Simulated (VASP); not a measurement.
Level of theory: PBEsol GGA, VASP's PBE PAW potentials (set 64) (plane waves; VASP).

VASP input:

File KPOINTS:
```
Automatic mesh
0
Gamma
5 5 3
0 0 0
```

INCAR:
```
SYSTEM = PbI2
PREC = Accurate; ENCUT = 480; LREAL = F
LASPH = T
EDIFF = 1E-6; NELM = 100; ALGO = Normal
LMAXMIX = 4
ISMEAR = 0; SIGMA = 0.05
GGA = PS
IBRION = 2; NSW = 60; ISIF = 3
EDIFFG = -0.02
LWAVE = F; LCHARG = F
```

**POSCAR**
```
PbI2
1
    4.5429078835     0.0000000000     0.0000000000
   -2.2714539417     3.9342737911    -0.0000000000
    0.0000000000     0.0000000000     6.9583726433
Pb I
1 2
Direct
  0.0000000000   0.0000000000   0.0000000000
  0.3333330000   0.6666670000   0.2674882744
  0.6666670000   0.3333330000   0.7325117256
```

POTCAR, in this order: Pb_d I (PBE.64 set). Program: vasp_std.

Output of the run:

File OSZICAR:
```
       N       E                     dE             d eps       ncg     rms          rms(c)
DAV:   1     0.228171515917E+03    0.22817E+03   -0.11479E+04   432   0.129E+03
DAV:   2     0.129042538454E+02   -0.21527E+03   -0.20961E+03   492   0.322E+02
DAV:   3    -0.869743562144E+01   -0.21602E+02   -0.20790E+02   546   0.106E+02
DAV:   4    -0.947563266176E+01   -0.77820E+00   -0.77663E+00   576   0.235E+01
DAV:   5    -0.949510405286E+01   -0.19471E-01   -0.19469E-01   554   0.333E+00    0.374E+00
DAV:   6    -0.934118253293E+01    0.15392E+00   -0.38931E-01   530   0.484E+00    0.246E+00
DAV:   7    -0.933487296953E+01    0.63096E-02   -0.15453E-01   514   0.220E+00    0.942E-01
DAV:   8    -0.933489403699E+01   -0.21067E-04   -0.20834E-02   464   0.138E+00    0.218E-01
DAV:   9    -0.933496767415E+01   -0.73637E-04   -0.22252E-03   486   0.390E-01    0.860E-02
DAV:  10    -0.933501922697E+01   -0.51553E-04   -0.24449E-04   442   0.139E-01    0.238E-02
DAV:  11    -0.933502663507E+01   -0.74081E-05   -0.29791E-05   536   0.350E-02    0.118E-02
DAV:  12    -0.933502659978E+01    0.35295E-07   -0.68145E-06   482   0.181E-02
   1 F= -.93350266E+01 E0= -.93350266E+01  d E =-.933503E+01
       N       E                     dE             d eps       ncg     rms          rms(c)
DAV:   1    -0.933647178897E+01   -0.14452E-02   -0.43450E-02   552   0.284E+00    0.191E-01
DAV:   2    -0.933538522551E+01    0.10866E-02   -0.23152E-03   550   0.692E-01    0.748E-02
DAV:   3    -0.933515232093E+01    0.23290E-03   -0.91194E-04   554   0.397E-01    0.318E-02
DAV:   4    -0.933515056397E+01    0.17570E-05   -0.20057E-05   446   0.418E-02    0.259E-02
DAV:   5    -0.933514707046E+01    0.34935E-05   -0.94501E-06   558   0.303E-02    0.686E-03
DAV:   6    -0.933514672413E+01    0.34633E-06   -0.92428E-07   228   0.125E-02
   2 F= -.93351467E+01 E0= -.93351467E+01  d E =-.120124E-03
       N       E                     dE             d eps       ncg     rms          rms(c)
DAV:   1    -0.933575068874E+01   -0.60362E-03   -0.18998E-02   552   0.187E+00    0.127E-01
DAV:   2    -0.933527631385E+01    0.47437E-03   -0.10108E-03   550   0.457E-01    0.495E-02
DAV:   3    -0.933517430105E+01    0.10201E-03   -0.39896E-04   552   0.262E-01    0.210E-02
DAV:   4    -0.933517325856E+01    0.10425E-05   -0.88003E-06   444   0.276E-02    0.172E-02
DAV:   5    -0.933517132994E+01    0.19286E-05   -0.40642E-06   464   0.200E-02    0.424E-03
DAV:   6    -0.933517109606E+01    0.23389E-06   -0.44270E-07   222   0.820E-03
   3 F= -.93351711E+01 E0= -.93351711E+01  d E =-.144496E-03
       N       E                     dE             d eps       ncg     rms          rms(c)
DAV:   1    -0.933540055508E+01   -0.22923E-03   -0.12041E-02   446   0.927E-01    0.642E-02
DAV:   2    -0.933532092652E+01    0.79629E-04   -0.49156E-04   474   0.235E-01    0.330E-02
DAV:   3    -0.933527813346E+01    0.42793E-04   -0.92103E-05   494   0.127E-01    0.141E-02
DAV:   4    -0.933527440174E+01    0.37317E-05   -0.11806E-05   616   0.338E-02    0.564E-03
DAV:   5    -0.933527394765E+01    0.45409E-06   -0.61299E-07   222   0.125E-02
   4 F= -.93352739E+01 E0= -.93352739E+01  d E =-.102852E-03
       N       E                     dE             d eps       ncg     rms          rms(c)
DAV:   1    -0.933666507472E+01   -0.13907E-02   -0.10810E-01   444   0.278E+00    0.192E-01
DAV:   2    -0.933594809022E+01    0.71698E-03   -0.44168E-03   472   0.690E-01    0.985E-02
DAV:   3    -0.933556417749E+01    0.38391E-03   -0.81668E-04   502   0.374E-01    0.422E-02
DAV:   4    -0.933553263039E+01    0.31547E-04   -0.10106E-04   618   0.101E-01    0.166E-02
DAV:   5    -0.933553036760E+01    0.22628E-05   -0.10368E-05   602   0.378E-02    0.714E-03
DAV:   6    -0.933553068658E+01   -0.31898E-06   -0.11387E-06   240   0.898E-03
   5 F= -.93355307E+01 E0= -.93355307E+01  d E =-.359591E-03
       N       E                     dE             d eps       ncg     rms          rms(c)
DAV:   1    -0.934034052401E+01   -0.48102E-02   -0.43100E-01   446   0.556E+00    0.383E-01
DAV:   2    -0.933749214587E+01    0.28484E-02   -0.17603E-02   466   0.134E+00    0.197E-01
DAV:   3    -0.933595434682E+01    0.15378E-02   -0.32020E-03   500   0.721E-01    0.839E-02
DAV:   4    -0.933582604414E+01    0.12830E-03   -0.38946E-04   628   0.201E-01    0.331E-02
DAV:   5    -0.933581875144E+01    0.72927E-05   -0.42588E-05   602   0.758E-02    0.137E-02
DAV:   6    -0.933582013848E+01   -0.13870E-05   -0.51497E-06   442   0.174E-02    0.439E-03
DAV:   7    -0.933582056343E+01   -0.42495E-06   -0.35401E-07   256   0.675E-03
   6 F= -.93358206E+01 E0= -.93358206E+01  d E =-.649467E-03
```

File OUTCAR:
```
------------------------ aborting loop because EDIFF is reached ----------------------------------------
  FORCE on cell =-STRESS in cart. coord.  units (eV):
  Direction    XX          YY          ZZ          XY          YZ          ZX
  --------------------------------------------------------------------------------------
  Total        0.0135780      0.0135780      0.0002437      0.0000000      0.0000000      0.0000000
  in kB        0.1732947      0.1732947      0.0031098      0.0000000      0.0000000      0.0000000
  external PRESSURE =       0.1165664 kB  Pullay stress =       0.0000000 kB
  volume of cell :      125.53
      direct lattice vectors                 reciprocal lattice vectors
     4.538433824 -0.000000000 -0.000000000     0.220340329  0.127213543  0.000000000
    -2.269216912  3.930399141 -0.000000000     0.000000000  0.254427086  0.000000000
    -0.000000000  0.000000000  7.037523630     0.000000000  0.000000000  0.142095438
  FREE ENERGIE OF THE ION-ELECTRON SYSTEM (eV)
  ---------------------------------------------------
  free  energy   TOTEN  =        -9.3358205634 eV

  energy  without entropy=       -9.3358205634  energy(sigma->0) =       -9.33582056

 reached required accuracy - stopping structural energy minimisation
```
(Selected blocks of OUTCAR.)

### CONTCAR
```
PbI2
   1.00000000000000
     4.5384338235140831   -0.0000000000000577   -0.0000000000000000
    -2.2692169117071406    3.9303991410274786   -0.0000000000000000
    -0.0000000000000000    0.0000000000000000    7.0375236304957527
  Pb              I
     1     2
Direct
     1.0000000000000000    0.0000000000000000    0.0000000000000000
     0.3333330000000032    0.6666669999999968    0.2652110246569877
     0.6666669999999968    0.3333330000000032    0.7347889753430124
```

**OUTCAR**
```
 val. band max:        2.4253910335   @ k =   0.2000  -0.0000   0.3333

 cond. band min:       4.7564833452   @ k =   0.0000   0.0000   0.3333


 Fermi energy:         2.6884310460

 k-point     1 :       0.0000    0.0000    0.0000
  band No.  band energies     occupation
      1     -13.4954      2.00000
      2     -13.4954      2.00000
      3     -13.4792      2.00000
      4     -13.4712      2.00000
      5     -13.4712      2.00000
      6      -9.7058      2.00000
      7      -8.9669      2.00000
      8      -4.4123      2.00000
      9       1.3826      2.00000
     10       1.5474      2.00000
     11       1.5475      2.00000
     12       1.6454      2.00000
     13       1.6454      2.00000
     14       1.7909      2.00000
     15       4.9486      0.00000
     16       5.8691      0.00000
     17       5.8691      0.00000
     18       8.7917      0.00000

 k-point     2 :       0.2000   -0.0000    0.0000
  band No.  band energies     occupation
      1     -13.5100      2.00000
      2     -13.4911      2.00000
      3     -13.4764      2.00000
      4     -13.4721      2.00000
      5     -13.4685      2.00000
      6      -9.5275      2.00000
      7      -8.8875      2.00000
      8      -4.5211      2.00000
      9       0.1384      2.00000
     10       0.7691      2.00000
     11       1.0003      2.00000
     12       1.8346      2.00000
     13       1.8565      2.00000
     14       2.3442      2.00000
     15       5.2894      0.00000
     16       5.9363      0.00000
     17       6.0778      0.00000
     18       8.5874      0.00000

 k-point     3 :       0.4000   -0.0000    0.0000
  band No.  band energies     occupation
      1     -13.5351      2.00000
      2     -13.4883      2.00000
      3     -13.4799      2.00000
      4     -13.4640      2.00000
      5     -13.4601      2.00000
      6      -9.1429      2.00000
      7      -8.8096      2.00000
      8      -4.8261      2.00000
      9      -0.4084      2.00000
...
```

Without a dispersion term in the relaxation, distances and binding between the weakly bound layers, chains or molecules are unreliable, and so is what depends on them. Unless said otherwise, spin-orbit coupling is left out, though it shifts the bands of the heavy elements here.

The compound is PbI2 in the 1T layered structure. This run relaxes it. Symmetry was kept, so distortions that lower it aren't found. The start is the result of an earlier pass.
